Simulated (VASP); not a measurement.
Output of a VASP run:

### OUTCAR
```
 ion  position               nearest neighbor table
   1  0.972  0.028  0.028-   2 2.27   2 2.27   2 2.45   2 2.45
   2  0.250  0.250  0.250-   1 2.27   1 2.27   1 2.45   1 2.45
  LATTYP: Found a face centered cubic cell.
 ALAT       =     5.4410497538
 Subroutine PRICEL returns:
 Original cell was already a primitive cell.
 Subroutine GETGRP returns: Found  4 space group operations
The static configuration has the point symmetry C_2v.
The dynamic configuration has the point symmetry C_2v.
 Subroutine INISYM returns: Found  4 space group operations
 Subroutine IBZKPT returns following result:
 Found     95 irreducible k-points:

 Following reciprocal coordinates:
            Coordinates               Weight
  0.000000  0.000000  0.000000      1.000000
  0.125000  0.000000  0.000000      4.000000
  0.000000  0.125000  0.000000      4.000000
  0.250000  0.000000  0.000000      4.000000
  0.000000  0.250000  0.000000      4.000000
  0.375000  0.000000  0.000000      4.000000
  0.000000  0.375000  0.000000      4.000000
  0.500000  0.000000  0.000000      2.000000
  0.000000  0.500000  0.000000      2.000000
  0.125000  0.125000  0.000000      4.000000
  0.000000  0.125000  0.125000      2.000000
  0.250000  0.125000  0.000000      8.000000
  0.000000  0.250000  0.125000      4.000000
  0.125000  0.000000  0.250000      8.000000
  0.125000 -0.125000 -0.125000      4.000000
  0.375000  0.125000  0.000000      8.000000
  0.000000  0.375000  0.125000      4.000000
  0.125000  0.000000  0.375000      8.000000
  0.250000 -0.125000 -0.125000      4.000000
  0.500000  0.125000  0.000000      8.000000
  0.000000  0.500000  0.125000      4.000000
  0.125000  0.000000  0.500000      8.000000
  0.375000 -0.125000 -0.125000      4.000000
 -0.375000  0.125000  0.000000      8.000000
  0.000000 -0.375000  0.125000      4.000000
  0.125000  0.000000 -0.375000      8.000000
  0.500000 -0.125000 -0.125000      4.000000
 -0.250000  0.125000  0.000000      8.000000
  0.000000 -0.250000  0.125000      4.000000
  0.125000  0.000000 -0.250000      8.000000
 -0.375000 -0.125000 -0.125000      4.000000
 -0.125000  0.125000  0.000000      8.000000
  0.000000 -0.125000  0.125000      2.000000
 -0.250000 -0.125000 -0.125000      2.000000
  0.250000  0.250000  0.000000      4.000000
  0.000000  0.250000  0.250000      2.000000
  0.375000  0.250000  0.000000      8.000000
  0.000000  0.375000  0.250000      4.000000
  0.250000  0.000000  0.375000      8.000000
  0.125000 -0.250000 -0.250000      4.000000
   k-points           NKPTS =     95   k-points in BZ     NKDIM =     95   number of bands    NBANDS=     13
   number of dos      NEDOS =    301   number of ions     NIONS =      2
   total plane-waves  NPLWV =  21952
   dimension x,y,z NGX =    28 NGY =   28 NGZ =   28
   dimension x,y,z NGXF=    56 NGYF=   56 NGZF=   56
   ions per type =               1   1
   PREC   = accura    normal or accurate (medium, high low for compatibility)
   ISTART =      0    job   : 0-new  1-cont  2-samecut
   ICHARG =      2    charge: 1-file 2-atom 10-const
   ISPIN  =      1    spin polarized calculation?
   LNONCOLLINEAR =      F non collinear calculations
   LSORBIT =      F    spin-orbit coupling
   INIWAV =      1    electr: 0-lowe 1-rand  2-diag
   ENCUT  =  480.0 eV  35.28 Ry    5.94 a.u.   6.87  6.87  6.87*2*pi/ulx,y,z
   NELM   =    100;   NELMIN=  2; NELMDL= -5     # of ELM steps
   EDIFF  = 0.1E-06   stopping-criterion for ELM
   LREAL  =      F    real-space projection
   NLSPLINE    = F    spline interpolate recip. space projectors
   LMAXMIX     =    4 max onsite mixed and CHGCAR
   VOSKOWN=      0    Vosko Wilk Nusair interpolation
   EDIFFG = 0.1E-05   stopping-criterion for IOM
   NSW    =      0    number of steps for IOM
   NBLOCK =      1;   KBLOCK =      1    inner block; outer block
   IBRION =     -1    ionic relax: 0-MD 1-quasi-New 2-CG
...
```

File OSZICAR:
```
       N       E                     dE             d eps       ncg     rms          rms(c)
DAV:   1     0.848264970425E+02    0.84826E+02   -0.85681E+03  2470   0.159E+03
DAV:   2    -0.130930294733E+01   -0.86136E+02   -0.81981E+02  2675   0.273E+02
DAV:   3    -0.715964451678E+01   -0.58503E+01   -0.58223E+01  3090   0.730E+01
DAV:   4    -0.723106618838E+01   -0.71422E-01   -0.71396E-01  2780   0.843E+00
DAV:   5    -0.723219537915E+01   -0.11292E-02   -0.11292E-02  3050   0.107E+00    0.696E+00
DAV:   6    -0.680751586708E+01    0.42468E+00   -0.99077E-01  3737   0.373E+01    0.538E+00
DAV:   7    -0.679150113932E+01    0.16015E-01   -0.34585E-01  2645   0.579E+00    0.271E+00
DAV:   8    -0.679088980686E+01    0.61133E-03   -0.57495E-03  2905   0.752E-01    0.797E-01
DAV:   9    -0.679118408474E+01   -0.29428E-03   -0.12183E-03  2808   0.331E-01    0.127E-01
DAV:  10    -0.679132765460E+01   -0.14357E-03   -0.14033E-04  2815   0.133E-01    0.613E-02
DAV:  11    -0.679135018380E+01   -0.22529E-04   -0.34693E-05  2755   0.740E-02    0.724E-03
DAV:  12    -0.679135132492E+01   -0.11411E-05   -0.22755E-06  2913   0.149E-02    0.521E-03
DAV:  13    -0.679135126969E+01    0.55232E-07   -0.23826E-07  2729   0.101E-02
   1 F= -.67913513E+01 E0= -.67913513E+01  d E =-.330437E-14
```

File OUTCAR:
```
------------------------ aborting loop because EDIFF is reached ----------------------------------------
  FORCE on cell =-STRESS in cart. coord.  units (eV):
  Direction    XX          YY          ZZ          XY          YZ          ZX
  --------------------------------------------------------------------------------------
  Total        0.1174278      0.2861101      0.2861101      0.0000000      0.7660027      0.0000000
  in kB        4.6719005     11.3829708     11.3829708      0.0000000     30.4756361      0.0000000
  external PRESSURE =       9.1459473 kB  Pullay stress =       0.0000000 kB
  volume of cell :       40.27
      direct lattice vectors                 reciprocal lattice vectors
     0.000000000  2.720524877  2.720524877    -0.183788064  0.183788064  0.183788064
     2.720524877  0.000000000  2.720524877     0.183788064 -0.183788064  0.183788064
     2.720524877  2.720524877  0.000000000     0.183788064  0.183788064 -0.183788064
 POSITION                                       TOTAL-FORCE (eV/Angst)
 -----------------------------------------------------------------------------------
      0.15000      2.72052      2.72052        -0.801999     -0.000000     -0.000000
      1.36026      1.36026      1.36026         0.801999      0.000000      0.000000
 -----------------------------------------------------------------------------------
    total drift:                                0.000109      0.000002      0.000002
  FREE ENERGIE OF THE ION-ELECTRON SYSTEM (eV)
  ---------------------------------------------------
  free  energy   TOTEN  =        -6.7913512697 eV

  energy  without entropy=       -6.7913512697  energy(sigma->0) =       -6.79135127
```
(Selected blocks of OUTCAR.)

**POSCAR**
```
ZnS
1
    0.0000000000     2.7205248769     2.7205248769
    2.7205248769    -0.0000000000     2.7205248769
    2.7205248769     2.7205248769     0.0000000000
Zn S
1 1
Direct
 -0.0275682096   0.0275682096   0.0275682096
  0.2500000000   0.2500000000   0.2500000000
```

**Question.** Write an INCAR and KPOINTS that could have produced this output.

**Answer.** This is not unique; one that fits is the input of the run itself, PBE GGA, plane waves, VASP's PBE PAW potentials (set 64).

**INCAR**
```
ALGO=Normal
EDIFF=1E-7
ENCUT=480
GGA=PE
ISIF=2
ISMEAR=0
LASPH=.TRUE.
LCHARG=.FALSE.
LMAXMIX=4
LREAL=.FALSE.
LWAVE=.FALSE.
NELM=100
PREC=Accurate
SIGMA=0.05
SYSTEM=ZnS
```

KPOINTS:
```
Automatic
0
Gamma
  8 8 8
```

POTCAR, in this order: Zn S (PBE.64 set). Program: vasp_std.

The compound is ZnS in the zinc blende structure. This cell was strained or had an atom moved on purpose.
